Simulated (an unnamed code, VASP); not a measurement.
# GeN: VASP beside the unnamed code

Wanted: the spread between two codes on one cell, functional and k mesh. The cell is generated by rule, not measured, and may not be a known phase. The cell is taken from a series of runs on this material, whose earlier steps may have relaxed, scaled, displaced or heated it; both programs get it as it stands.

Method: plane waves, with VASP 6.6.1 beside it; PBE, in the unnamed code.

The structure was built from a prototype and need not be the compound's stable phase.

**1. Starting point**

Symmetry: Fm-3m, No. 225, cubic system. Conventional cell: a = 4.488 Å, b = 4.488 Å, c = 4.488 Å, α = 90.00°, β = 90.00°, γ = 90.00°. Nearest to Ge lie 6 N at 2.24 Å. N has 6 Ge at 2.24 Å nearest. Farther neighbours and most contacts between anions are not listed.

As a file:

```xyz
2
Lattice="0.0000 2.2442 2.2442 2.2442 0.0000 2.2442 2.2442 2.2442 0.0000" Properties=species:S:1:pos:R:3 pbc="T T T"
Ge    0.0000    0.0000    0.0000
N     2.2442    2.2442    2.2442
```

**2. VASP: zone-centre phonons, PBE**

Second derivatives magnify differences that forces hide, and they need a tight electronic threshold.

Lines of VASP's logs that name or quote its potential files are left out.

Contents of INCAR:

```
SYSTEM = GeN
PREC = Accurate
ENCUT = 600
EDIFF = 1E-08
NELM = 120
ISMEAR = 1
SIGMA = 0.15
LREAL = .FALSE.
ALGO = Normal
GGA = PE
NBANDS = 15
LORBIT = 11
LWAVE = .FALSE.
LCHARG = .FALSE.
ISIF = 2
IBRION = 8
LASPH = .TRUE.
GGA_COMPAT = .FALSE.
KPAR = 2
```

Contents of POSCAR:

```
GeN
1.0
    0.0000000000      2.2442366426      2.2442366426
    2.2442366426      0.0000000000      2.2442366426
    2.2442366426      2.2442366426      0.0000000000
Ge N
1 1
Direct
    0.0000000000      0.0000000000      0.0000000000
    0.5000000000      0.5000000000      0.5000000000
```

Contents of KPOINTS:

```
Automatic mesh
0
Gamma
16 16 16
0 0 0
```

The projector-augmented-wave data sets are Ge_d and N (PBE family, release 64).

Launch:

```console
> mpirun -np 2 vasp_std
```

Numbers of over 12 decimals in the logs are rounded to 6 here.

Output:

```text
[banner, memory and clock lines left out]
running    2 mpi-ranks, on    1 nodes
 distrk:  each k-point on    1 cores,    2 groups
 distr:  one band on    1 cores,    1 groups

 POSCAR found type information on POSCAR GeN
 POSCAR found :  2 types and       2 ions
 LDA part: xc-table for (Slater+PW92), standard interpolation
 POSCAR, INCAR and KPOINTS ok, starting setup
 FFT: planning ... GRIDC
 FFT: planning ... GRID_SOFT
 FFT: planning ... GRID
 WAVECAR not read
 entering main loop
       N       E                     dE             d eps       ncg     rms          rms(c)
DAV:   1     0.112345605914E+03    0.11235E+03   -0.10394E+04  4890   0.363E+03
DAV:   2    -0.163629818801E+01   -0.11398E+03   -0.10918E+03  4889   0.546E+02
DAV:   3    -0.125132455670E+02   -0.10877E+02   -0.10759E+02  4896   0.108E+02
DAV:   4    -0.127017757569E+02   -0.18853E+00   -0.18848E+00  5386   0.156E+01
DAV:   5    -0.127037672319E+02   -0.19915E-02   -0.19915E-02  5127   0.171E+00    0.628E+00
DAV:   6    -0.115642649849E+02    0.11395E+01   -0.49682E+00  5906   0.228E+01    0.254E+00
DAV:   7    -0.115417802143E+02    0.22485E-01   -0.26583E-01  5204   0.530E+00    0.134E+00
DAV:   8    -0.115391124749E+02    0.26677E-02   -0.41496E-02  5309   0.271E+00    0.458E-01
DAV:   9    -0.115370364986E+02    0.20760E-02   -0.72876E-03  6455   0.115E+00    0.129E-01
DAV:  10    -0.115371682991E+02   -0.13180E-03   -0.37634E-04  5708   0.227E-01    0.428E-02
DAV:  11    -0.115371606223E+02    0.76768E-05   -0.17810E-05  5743   0.965E-02    0.108E-02
DAV:  12    -0.115371614502E+02   -0.82792E-06   -0.47202E-06  6491   0.477E-02    0.185E-03
DAV:  13    -0.115371613418E+02    0.10836E-06   -0.30326E-07  5457   0.999E-03    0.734E-04
DAV:  14    -0.115371612583E+02    0.83510E-07   -0.92373E-09  4520   0.141E-03    0.381E-04
DAV:  15    -0.115371612469E+02    0.11393E-07   -0.17829E-09  2756   0.551E-04    0.203E-04
DAV:  16    -0.115371612465E+02    0.43747E-09   -0.74698E-10  2623   0.644E-04
   1 F= -.11537161E+02 E0= -.11537122E+02  d E =-.116975E-03
 Linear response reoptimize wavefunctions to high precision
DAV:   1    -0.115371612479E+02   -0.13852E-08   -0.14824E-10  2735   0.231E-04
DAV:   2    -0.115371612479E+02   -0.33651E-10   -0.41965E-11  2595   0.984E-05
 Linear response DOF=           2
 Linear response progress:
  Degree of freedom:   1/  2
       N       E                     dE             d eps       ncg     rms          rms(c)
RMM:   1    -0.181214489910E+00   -0.18121E+00    0.61102E+00 12298   0.525E+01
RMM:   2    -0.186591509938E+00   -0.53770E-02   -0.66133E-03 18768   0.819E-01    0.659E-02
RMM:   3    -0.186302914710E+00    0.28860E-03   -0.18445E-04 19556   0.158E-01    0.388E-02
RMM:   4    -0.185935479315E+00    0.36744E-03   -0.39744E-05 20712   0.680E-02    0.486E-03
RMM:   5    -0.185939759874E+00   -0.42806E-05   -0.30897E-06 21468   0.155E-02    0.138E-03
RMM:   6    -0.185937749322E+00    0.20106E-05   -0.77474E-07 21967   0.602E-03    0.305E-04
RMM:   7    -0.185940331181E+00   -0.25819E-05   -0.30307E-07 22065   0.263E-03    0.107E-04
RMM:   8    -0.185940973259E+00   -0.64208E-06   -0.78855E-07 22276   0.136E-03    0.979E-05
RMM:   9    -0.185941640428E+00   -0.66717E-06    0.16289E-06 22149   0.790E-04    0.463E-05
RMM:  10    -0.185941794325E+00   -0.15390E-06    0.41895E-07 21985   0.502E-04    0.243E-05
RMM:  11    -0.185942266008E+00   -0.47168E-06   -0.43441E-07 21873   0.342E-04    0.143E-05
RMM:  12    -0.185942070611E+00    0.19540E-06   -0.59880E-07 21671   0.239E-04    0.172E-05
RMM:  13    -0.185942044602E+00    0.26010E-07   -0.70718E-07 21451   0.174E-04    0.264E-05
RMM:  14    -0.185942095837E+00   -0.51235E-07   -0.55139E-07 19736   0.134E-04    0.244E-05
RMM:  15    -0.185942136215E+00   -0.40378E-07   -0.44734E-07 20553   0.109E-04    0.224E-05
RMM:  16    -0.185942205252E+00   -0.69037E-07   -0.34025E-07 21254   0.937E-05    0.158E-05
RMM:  17    -0.185942263128E+00   -0.57877E-07   -0.25745E-07 21440   0.822E-05    0.100E-05
RMM:  18    -0.185942303276E+00   -0.40147E-07   -0.19756E-07 21068   0.738E-05    0.590E-06
RMM:  19    -0.185942340492E+00   -0.37216E-07   -0.14929E-07 21445   0.683E-05    0.190E-06
RMM:  20    -0.185942350903E+00   -0.10411E-07   -0.11460E-07 17992   0.634E-05    0.106E-06
RMM:  21    -0.185942360634E+00   -0.97310E-08   -0.88066E-08 16619   0.606E-05    0.181E-07
 first order change of Fermi-energy  -0.44102E-03
 force on displaced ion       1 direction 1 :   1.847   0.000   0.000
 Linear response progress:
  Degree of freedom:   2/  2
       N       E                     dE             d eps       ncg     rms          rms(c)
RMM:   1    -0.223141457266E+00   -0.22314E+00    0.16952E-01 20845   0.261E+00
RMM:   2    -0.224017912563E+00   -0.87646E-03   -0.45877E-03 18714   0.566E-01    0.104E-01
RMM:   3    -0.224877547549E+00   -0.85963E-03   -0.19067E-04 18829   0.973E-02    0.617E-02
RMM:   4    -0.225986456711E+00   -0.11089E-02   -0.12132E-04 19240   0.671E-02    0.159E-02
RMM:   5    -0.226003727986E+00   -0.17271E-04   -0.37131E-06 19521   0.164E-02    0.247E-03
RMM:   6    -0.225985196421E+00    0.18532E-04   -0.52706E-08 19130   0.172E-03    0.105E-03
RMM:   7    -0.225976768157E+00    0.84283E-05   -0.12822E-08 19829   0.907E-04    0.791E-05
RMM:   8    -0.225976750440E+00    0.17717E-07   -0.56645E-09 18828   0.176E-04    0.422E-05
RMM:   9    -0.225976567191E+00    0.18325E-06   -0.49235E-09 19865   0.775E-05    0.930E-06
RMM:  10    -0.225976441925E+00    0.12527E-06   -0.30390E-09 19604   0.495E-05    0.341E-06
RMM:  11    -0.225976458812E+00   -0.16887E-07   -0.57924E-09 16814   0.409E-05    0.188E-07
RMM:  12    -0.225976459423E+00   -0.61125E-09    0.29614E-09 10657   0.384E-05    0.103E-07
 first order change of Fermi-energy   0.17350E-02
 force on displaced ion       2 direction 1 :   1.852   0.000   0.000
 Linear response finished
```

Hardware: 2 MPI ranks of Intel Xeon Platinum 8488C (Sapphire Rapids), shared host.

OUTCAR, selected parts (step 2):

```text
ion  position               nearest neighbor table
   1  0.000  0.000  0.000-   2 2.24   2 2.24   2 2.24   2 2.24   2 2.24   2 2.24
   2  0.500  0.500  0.500-   1 2.24   1 2.24   1 2.24   1 2.24   1 2.24   1 2.24

  LATTYP: Found a face centered cubic cell.
 ALAT       =     4.4884732852

 Subroutine GETGRP returns: Found 48 space group operations
 (whereof 48 operations were pure point group operations)

The static configuration has the point symmetry O_h .

 Found    145 irreducible k-points:

   k-points           NKPTS =    145   k-points in BZ     NKDIM =    145   number of bands    NBANDS=     15

   dimension x,y,z NGX =    28 NGY =   28 NGZ =   28
   dimension x,y,z NGXF=    56 NGYF=   56 NGZF=   56

   ENCUT  =  600.0 eV  44.10 Ry    6.64 a.u.   6.34  6.34  6.34*2*pi/ulx,y,z

   NELECT =      19.0000    total number of electrons

 k-points in reciprocal lattice and weights: Automatic mesh
   0.00000000  0.00000000  0.00000000       0.000
   0.06250000  0.00000000  0.00000000       0.002
   0.12500000  0.00000000  0.00000000       0.002
   0.18750000  0.00000000  0.00000000       0.002
   0.25000000  0.00000000  0.00000000       0.002
   0.31250000  0.00000000  0.00000000       0.002
   0.37500000  0.00000000  0.00000000       0.002
   0.43750000  0.00000000  0.00000000       0.002
   0.50000000  0.00000000  0.00000000       0.001
[...]
-0.31250000  0.50000000  0.18750000       0.003
  -0.25000000  0.50000000  0.25000000       0.001

 average (electrostatic) potential at core
       1 -71.5347       2 -61.1528

  Total        0.0079361      0.0079361      0.0079361      0.0000000     -0.0000000      0.0000000
  in kB        0.5624488      0.5624488      0.5624488      0.0000000     -0.0000000      0.0000000
  external PRESSURE =       0.5624488 kB  Pullay stress =       0.0000000 kB

  energy-cutoff  :      600.00
  volume of cell :       22.61
      direct lattice vectors                 reciprocal lattice vectors
     0.000000000  2.244236643  2.244236643    -0.222792905  0.222792905  0.222792905
     2.244236643  0.000000000  2.244236643     0.222792905 -0.222792905  0.222792905
     2.244236643  2.244236643  0.000000000     0.222792905  0.222792905 -0.222792905

 POSITION                                       TOTAL-FORCE (eV/Angst)
 -----------------------------------------------------------------------------------
      0.00000      0.00000      0.00000         0.000000     -0.000000      0.000000
      2.24424      2.24424      2.24424        -0.000000      0.000000     -0.000000
 -----------------------------------------------------------------------------------
    total drift:                                0.000000      0.000000      0.000000

 Eigenvectors and eigenvalues of the dynamical matrix
 ----------------------------------------------------

   1 f  =    0.003282 THz     0.020620 2PiTHz    0.109470 cm-1     0.013573 meV
             X         Y         Z           dx          dy          dz
      0.000000  0.000000  0.000000     0.000000   -0.915825    0.000000
      2.244237  2.244237  2.244237     0.000000   -0.401578    0.000000

   2 f  =    0.003282 THz     0.020620 2PiTHz    0.109470 cm-1     0.013573 meV
             X         Y         Z           dx          dy          dz
      0.000000  0.000000  0.000000    -0.915825    0.000000    0.000000
      2.244237  2.244237  2.244237    -0.401578    0.000000    0.000000

   3 f  =    0.003282 THz     0.020620 2PiTHz    0.109470 cm-1     0.013573 meV
             X         Y         Z           dx          dy          dz
      0.000000  0.000000  0.000000     0.000000    0.000000   -0.915825
      2.244237  2.244237  2.244237     0.000000    0.000000   -0.401578

   4 f/i=    6.209079 THz    39.012797 2PiTHz  207.112598 cm-1    25.678678 meV
             X         Y         Z           dx          dy          dz
      0.000000  0.000000  0.000000     0.000000    0.401578    0.000000
      2.244237  2.244237  2.244237     0.000000   -0.915825    0.000000

   5 f/i=    6.209079 THz    39.012797 2PiTHz  207.112598 cm-1    25.678678 meV
             X         Y         Z           dx          dy          dz
      0.000000  0.000000  0.000000     0.000000    0.000000   -0.401578
      2.244237  2.244237  2.244237     0.000000    0.000000    0.915825

   6 f/i=    6.209079 THz    39.012797 2PiTHz  207.112598 cm-1    25.678678 meV
             X         Y         Z           dx          dy          dz
      0.000000  0.000000  0.000000    -0.401578    0.000000    0.000000
      2.244237  2.244237  2.244237     0.915825    0.000000    0.000000

 ELASTIC MODULI CONTR FROM IONIC RELAXATION (kBar)
 Direction    XX          YY          ZZ          XY          YZ          ZX
 --------------------------------------------------------------------------------
 XX           0.0000      0.0000      0.0000      0.0000      0.0000      0.0000
 YY           0.0000      0.0000      0.0000      0.0000      0.0000      0.0000
 ZZ           0.0000      0.0000      0.0000      0.0000      0.0000      0.0000
 XY           0.0000      0.0000      0.0000      0.0000      0.0000      0.0000
 YZ           0.0000      0.0000      0.0000      0.0000      0.0000      0.0000
 ZX           0.0000      0.0000      0.0000      0.0000      0.0000      0.0000
 --------------------------------------------------------------------------------
```

This run has no spin polarisation. Its electron count is odd, so without a moment it is a metal by construction.

(Part 1 of 2 ends here.)

[Lines on the potential files, build, host, timing and source positions are cut from VASP's logs without a mark.]

[Logs are printed without paths, hosts, clocks, repeated set-up lines and the standing remarks that a program may print on its own settings, such as how far it seeks lower states.]

[Hosts, paths, dates, database ids (printed as entryN), source tags and the programs' standing remarks are cut or masked in the printed files.]

[VASP runs that did not converge can be left out without a line of their own.]
